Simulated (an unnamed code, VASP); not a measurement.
# ZnAu (Au-Zn-Zn-Au stack, (100) layers) in two plane-wave programs, part 2 of 2

One calculation is typed for both programs; each brings its own data sets. How far apart do they land? The cell is taken from a series of runs on this material, whose earlier steps may have relaxed, scaled, displaced or heated it; both programs get it as it stands.

VASP 6.6.1 and the unnamed code.

So far: Starting point; VASP: zone-centre phonons, PBEsol.

## 3. The unnamed code: zone-centre phonons, PBEsol

Level of this step: the unnamed code beside VASP: Kohn-Sham DFT, plane waves, PBEsol (unnamed code).

The unnamed code runs on its PAW soft_1 files.

The same cell, functional, mesh and smearing now go to the unnamed code, which takes its cutoff from its data sets.

File input.yaml:

```yaml
crystal:
  lattice:
    - [2.7514275254, 0.0, 0.0]
    - [0.0, 2.7514275254, 0.0]
    - [0.0, 0.0, 35.5773943932]
  atoms:
    - { symbol: Au, position: [0.0, 0.0, 0.1578480142] }
    - { symbol: Zn, position: [0.5, 0.5, 0.2111757573] }
    - { symbol: Zn, position: [0.0, 0.0, 0.2635273594] }
    - { symbol: Au, position: [0.5, 0.5, 0.3168551025] }
  periodic: [true, true, false]
kpoints:
  mp_grid: { grid: [9, 9, 1] }
hamiltonian:
  xc: pbesol
  pseudopotentials: { kind: paw, paw: { folder: soft_1 }, xc_functional: pbe }
scf:
  occupations: { method: methfessel_paxton, width: 0.2 }
output:
  eigenvalues: true
phonons:
  method: dfpt
  qmesh: [3, 3, 1]
  temperatures: { t_max: 1000, t_step: 50 }
  qpath:
    path: [[0.0, 0.0, 0.0], [0.0, 0.5, 0.0], [0.5, 0.5, 0.0], [0.0, 0.0, 0.0]]
    npoints: 10
  electrical_resistivity:
    mesh: [12, 12, 1]
    temperatures: [20.0, 50.0, 77.0, 100.0, 150.0, 200.0, 300.0, 400.0, 600.0, 800.0]
  superconductivity: { mesh: [12, 12, 1] }
```

Run with:

```sh
$ dft run input.yaml --threads 4 --pin off --max-ram 12288MiB --backend cpu --events-out ev --progress --plain --runs-dir out
```

Numbers of over 12 decimals in the logs are rounded to 6 here.

The program printed:

```text
Warning: crystal.symmetry: narrowed to the stabiliser of the run's FFT grids — unitary ops 16 → 8. A phonons.method: dfpt run fills in the rows of the dynamical matrix that it does not solve by its symmetry operations, which is exact only for operations that map its FFT grids onto themselves: filled in by any other, the frequencies could depend on the order in which like atoms are typed, or, by more than the grids' own error, on where the crystal sits among the grids' points. Excluded: 8 operations. The run can therefore solve more perturbations, solve them on more k-points, or both, and cost more. [rest of the remark cut]
Engine: dft, aarch64-unknown-linux-gnu
Pseudopotentials: kind: paw
Pseudopotential: Au, paw, valence charge 19, recommended cutoff 420 eV (normal), soft_1/Au.paw
Pseudopotential: Zn, paw, valence charge 12, recommended cutoff 420 eV (normal), soft_1/Zn.paw
Functional definition: PBEsol
  exchange = pbesol_x
  correlation = pbesol_c
Crystal: 4 atoms, lattice volume = 269.333 Å³
Basis set: ecut = 420 eV, 5363 PW (Γ), exchange–correlation on 40×40×480 points (8 copies of the dense FFT grid, shifted against one another)
Bands: 38, of which v1, the nominal top of the filled ones, is band 31 counted from 1 (30 counted from 0)
Symmetry: 16 space group operations
k-points: 15 of 81 (irreducible under 8 space group operations)
Non-local potential: Au, projectors of the file, l = 0: 3, l = 1: 2, l = 2: 2, l = 3: 1
Non-local potential: Zn, projectors of the file, l = 0: 2, l = 1: 2, l = 2: 3, l = 3: 1
PAW form: soft (Blöchl's): semilocal exchange-correlation on the pseudo side does not see the compensation charge
PAW frozen core: Au, regenerated for the run's functional, and the local potential with it (the file was generated under x = pbe(κ = 0.804, μ = 0.219515), c = pbe(β = 0.066725))
PAW frozen core: Zn, regenerated for the run's functional, and the local potential with it (the file was generated under x = pbe(κ = 0.804, μ = 0.219515), c = pbe(β = 0.066725))
PAW one-centre angular grid: Au, 590 points (default); XC on 64 Gauss nodes
PAW one-centre angular grid: Zn, 590 points (default); XC on 64 Gauss nodes
Initial density: superposition of atomic densities (neutral atoms: chi_scale 0, normalization atom)
Initial wavefunctions: pseudopotential atomic-orbital guess
Functional: x = pbesol(κ = 0.804, μ = 0.123457), c = pbesol(β = 0.046)
SCF iter   1: F=—  HF=-32580.065656 eV  |F-HF|=—  |Δ(HF+E_count)|=         —  Δρ=3.53e-2  dr2=3.39e0  ethr=3.10e-3  ⟨swp⟩=15.9  Hψ=4690  notcnv=0
preconditioner: auto → LDOS  [metal: Δε(μ)=0.094 eV  Ē_g=9.653 eV  σ=0.200 eV  W_gap=0.38  n_scr=24 (ndim 8)  ℏωp=15.3 eV  f_vac=0.734  D(μ)=1.28/eV (n_scr^D=10)  β→1.0]
SCF iter   2: F=—  HF=-32580.819819 eV  |F-HF|=—  |Δ(HF+E_count)|=   7.54e-1  S|Δr|=    0.00e0  Δρ=5.01e-2  dr2=4.82e0  ethr=3.10e-3  ⟨swp⟩=3.7  Hψ=1731  notcnv=0  defer=29
[...]
° read free of the cell's end (the report's vacuum.weakly_bound_levels)
--- Phonons (Γ-DFPT): 8 representative perturbations + reference (Σ response iterations 38) ---
  ASR residual: 2.391e-5 → 0.000e0 eV/Å²; symmetrization residual: 2.773e-7 eV/Å²
  The last average, over the group as it would stand without the narrowing to the FFT grids, took up to 5.644e-8 eV/Å² of the zone centre's force constants
  ASR residual per site (eV/Å²): 1.16e-5 2.39e-5 2.39e-5 1.15e-5
  Γ frequencies (cm⁻¹): 0.00 0.00 0.00 27.21 27.21 58.67 83.32 83.32 113.73 113.73 149.06 192.77
--- Phonons (arbitrary-q DFPT): 3 irreducible q on the 3×3×1 mesh ---
  q = [0.0000, 0.0000, 0.0000] (star 1, of the zone-centre solve; hermiticity 9.03e-8, symmetrization 1.70e-12, taken by the last average 9.19e-9): -0.00 0.00 0.00 27.21 27.21 58.67 83.32 83.32 113.73 113.73 149.06 192.77
  q = [0.0000, 0.3333, 0.0000] (star 4, 12 solved perturbations on 45 of 81 k-point pairs; hermiticity 5.68e-8, symmetrization 1.93e-10, taken by the last average 3.26e-9): 35.88 36.49 47.17 52.49 88.73 89.40 97.43 115.32 141.97 153.75 174.38 182.83
  q = [0.3333, 0.3333, 0.0000] (star 4, 8 solved perturbations in 504 linear systems a pass and spin channel, the states on 81 of 81 k-point pairs; hermiticity 1.32e-8, symmetrization 1.02e-10, taken by the last average 4.18e-9): 56.27 61.92 105.01 105.35 109.99 117.38 117.92 143.34 152.06 166.83 167.35 169.44
  sum rule: each row above includes the acoustic sum rule's correction from the zone centre's row sums; it moved no ω² by more than (0.32 cm⁻¹)²
  mesh force constants: q→R imaginary residual 0.00e0; ASR residual 2.391e-5 → 0.000e0 eV/Å²; symmetrization residual 1.776e-15 eV/Å²
  interpolated dispersion: 31 rows × 12 modes
  density of states and harmonic sums: on the 24×24×1 q-mesh, interpolated from the force constants of a 3×3×1 supercell (no non-analytic term)
  largest difference from the sums on the solved wave vectors: F 7.22e-2 eV, S 1.00e-4 and C_V 2.83e-5 eV/K
  zero-point energy: 0.080887 eV/cell   skipped modes (ω ≤ 0): 3   left out of the sums: 4.34e-4 of the cell's modes: C_V's classical limit lies that fraction below 3 k_B per atom; for a crystal, a wire or a layer, F and S can be off by more, and a phonons.interpolated_qmesh denser along its periods is the remedy for the sampling
--- Electrical resistivity: potentials and phonons of a 3×3×1 supercell ---
[...]
at the Fermi level of each mesh (of a tensor half of its trace):
           mesh   spin    states/(eV spin)  plasma energy (eV)         λ      λ_tr    ħω_log (meV)
        12×12×1                     0.5612              4.8726    0.3222    0.2615           8.977
          6×6×1                     0.5168              4.4918    0.2835    0.2482           9.103
          3×3×1                     0.3065              3.5609    0.1817    0.1868          10.654
  resistivity on the deck's mesh, µΩ·cm:
     T (K)       trace/2  mesh converged            xx            yy            zz    lowest order   relaxation time
     20.00     1.3740e-1              no     1.3740e-1     1.3740e-1      0.0000e0       1.8750e-1         1.9508e-1
     50.00      1.1775e0              no      1.1775e0      1.1775e0      0.0000e0        1.3394e0          1.4685e0
     77.00      2.4479e0              no      2.4479e0      2.4479e0      0.0000e0        2.6546e0          3.0394e0
    100.00      3.5423e0              no      3.5423e0      3.5423e0      0.0000e0        3.7823e0          4.4190e0
    150.00      5.8385e0              no      5.8385e0      5.8385e0      0.0000e0        6.1664e0          7.3287e0
    200.00      8.0530e0              no      8.0530e0      8.0530e0      0.0000e0        8.4823e0          1.0134e1
    300.00      1.2376e1              no      1.2376e1      1.2376e1      0.0000e0        1.3018e1          1.5603e1
    400.00      1.6637e1              no      1.6637e1      1.6637e1      0.0000e0        1.7496e1          2.0995e1
    600.00      2.5090e1              no      2.5090e1      2.5090e1      0.0000e0        2.6383e1          3.1699e1
    800.00      3.3519e1              no      3.3519e1      3.3519e1      0.0000e0        3.5266e1          4.2372e1
  sheet resistance at 20 K: 0.3862 Ω
  mean free path at 20 K (of a tensor half of its trace): 2163 nm by what each carries, 1877 by the Fermi surface alone
  Hall coefficient in a weak field at 20 K (along the normal): -1.233e-10 m³/C (how far it moves between the two finest meshes is not known); by each state's relaxation time: -9.042e-11 m³/C; by a constant relaxation time: -5.065e-11 m³/C
  sheet resistance at 50 K: 3.310 Ω
  mean free path at 50 K (of a tensor half of its trace): 238 nm by what each carries, 219 by the Fermi surface alone
  Hall coefficient in a weak field at 50 K (along the normal): 1.017e-11 m³/C (how far it moves between the two finest meshes is not known); by each state's relaxation time: 4.345e-11 m³/C; by a constant relaxation time: -4.856e-11 m³/C
  sheet resistance at 77 K: 6.880 Ω
  mean free path at 77 K (of a tensor half of its trace): 112 nm by what each carries, 105 by the Fermi surface alone
  Hall coefficient in a weak field at 77 K (along the normal): 2.930e-11 m³/C (how far it moves between the two finest meshes is not known); by each state's relaxation time: 6.382e-11 m³/C; by a constant relaxation time: -4.931e-11 m³/C
  sheet resistance at 100 K: 9.957 Ω
  mean free path at 100 K (of a tensor half of its trace): 76.5 nm by what each carries, 72.8 by the Fermi surface alone
  Hall coefficient in a weak field at 100 K (along the normal): 3.238e-11 m³/C (how far it moves between the two finest meshes is not known); by each state's relaxation time: 6.896e-11 m³/C; by a constant relaxation time: -4.995e-11 m³/C
  sheet resistance at 150 K: 16.41 Ω
  mean free path at 150 K (of a tensor half of its trace): 46.1 nm by what each carries, 44.2 by the Fermi surface alone
  Hall coefficient in a weak field at 150 K (along the normal): 3.305e-11 m³/C (how far it moves between the two finest meshes is not known); by each state's relaxation time: 7.210e-11 m³/C; by a constant relaxation time: -5.117e-11 m³/C
  sheet resistance at 200 K: 22.64 Ω
  mean free path at 200 K (of a tensor half of its trace): 33.4 nm by what each carries, 32.0 by the Fermi surface alone
  Hall coefficient in a weak field at 200 K (along the normal): 3.261e-11 m³/C (how far it moves between the two finest meshes is not known); by each state's relaxation time: 7.278e-11 m³/C; by a constant relaxation time: -5.214e-11 m³/C
  sheet resistance at 300 K: 34.78 Ω
  mean free path at 300 K (of a tensor half of its trace): 21.7 nm by what each carries, 20.8 by the Fermi surface alone
  Hall coefficient in a weak field at 300 K (along the normal): 3.177e-11 m³/C (how far it moves between the two finest meshes is not known); by each state's relaxation time: 7.295e-11 m³/C; by a constant relaxation time: -5.334e-11 m³/C
  sheet resistance at 400 K: 46.76 Ω
  mean free path at 400 K (of a tensor half of its trace): 16.2 nm by what each carries, 15.5 by the Fermi surface alone
  Hall coefficient in a weak field at 400 K (along the normal): 3.127e-11 m³/C (how far it moves between the two finest meshes is not known); by each state's relaxation time: 7.275e-11 m³/C; by a constant relaxation time: -5.398e-11 m³/C
  sheet resistance at 600 K: 70.52 Ω
  mean free path at 600 K (of a tensor half of its trace): 10.7 nm by what each carries, 10.3 by the Fermi surface alone
  Hall coefficient in a weak field at 600 K (along the normal): 3.068e-11 m³/C (how far it moves between the two finest meshes is not known); by each state's relaxation time: 7.149e-11 m³/C; by a constant relaxation time: -5.491e-11 m³/C
  sheet resistance at 800 K: 94.21 Ω
  mean free path at 800 K (of a tensor half of its trace): 8.06 nm by what each carries, 7.69 by the Fermi surface alone
  Hall coefficient in a weak field at 800 K (along the normal): 3.024e-11 m³/C (how far it moves between the two finest meshes is not known); by each state's relaxation time: 6.930e-11 m³/C; by a constant relaxation time: -5.594e-11 m³/C
  the resistivity times a path that all electrons share, by the Fermi surface of the deck's mesh alone (half of the trace): 2.579e-15 Ω·m²
  not converged in the mesh (λ; λ_tr; the resistivity at 20 K by 15.73 %; the resistivity at 50 K by 11.91 %; the resistivity at 77 K by 11.43 %; the resistivity at 100 K by 11.34 %; the resistivity at 150 K by 11.37 %; the resistivity at 200 K by 11.50 %; the resistivity at 300 K by 11.89 %; the resistivity at 400 K by 12.32 %; the resistivity at 600 K by 13.10 %; the resistivity at 800 K by 13.83 %): between neighb [...]
  vibrations of 9 cells: unjudged by the run; compare a larger repeat
  the changes of the potential over all sites missed a rigid shift's by 0.86 % (the site terms' by 0.02 %)
[the section on superconductivity is kept apart]
```

Elapsed: 11 min, on 4 threads of Arm Neoverse V1, shared host; peak memory 3.7 GiB.

## 4. Side by side

Known differences besides the potentials themselves: the unnamed code cuts the interaction across the vacuum, VASP repeats the sheet without a dipole correction; VASP's run holds the zone centre alone; the data sets hold 62 valence electrons in the unnamed code (on its PAW soft_1 files) and 46 in VASP; the cutoff is 420 eV in the unnamed code and 500 eV in VASP; the unnamed code makes its cores anew for this functional, VASP keeps those of its PBE data sets. Total energies have different zeros and are not compared.

The two programs side by side:

| quantity | unnamed code | VASP | difference |
| --- | --- | --- | --- |
| optical mode 1 to 2 (cm⁻¹) | 27.2 | 26.2 | +1.1 |
| optical mode 3 (cm⁻¹) | 58.7 | 59.5 | -1.39 % |
| optical mode 4 to 5 (cm⁻¹) | 83.3 | 82.1 | +1.48 % |
| optical mode 6 to 7 (cm⁻¹) | 113.7 | 112.0 | +1.58 % |
| optical mode 8 (cm⁻¹) | 149.1 | 150.9 | -1.20 % |
| optical mode 9 (cm⁻¹) | 192.8 | 195.8 | -1.54 % |

Modes are paired by rising frequency, not by their patterns, so a pair may set unlike modes beside each other; they are those without the splitting of longitudinal modes. Where the cell holds vacuum, a pressure given here is an average over it and none of the material.

## 5. What came out

- r.m.s. difference of the optical zone-centre modes, each program's sorted by frequency (zone-centre phonons, PBEsol): 1.6 cm⁻¹
- difference in optical mode 6 to 7 (zone-centre phonons, PBEsol): +1.6 %

What this shows: The r.m.s. difference of the optical zone-centre modes, each program's sorted by frequency is 1.6 cm⁻¹ (zone-centre phonons, PBEsol). The data sets hold unlike numbers of valence electrons (62 in the unnamed code and 46 in VASP), so part of the differences may come from the potentials. Among the rows given in per cent, the largest difference of the zone-centre phonons, PBEsol pair is in optical mode 6 to 7, +1.6 %. Such differences can come from data sets, numerical settings and the points named under the comparisons, not from the functional's error against experiment.

[Lines on the potential files, build, host, timing and source positions are cut from VASP's logs without a mark.]

[Logs are printed without paths, hosts, clocks, repeated set-up lines and the standing remarks that a program may print on its own settings, such as how far it seeks lower states.]

[Hosts, paths, dates, database ids (printed as entryN), source tags and the programs' standing remarks are cut or masked in the printed files.]

[VASP runs that did not converge can be left out without a line of their own.]
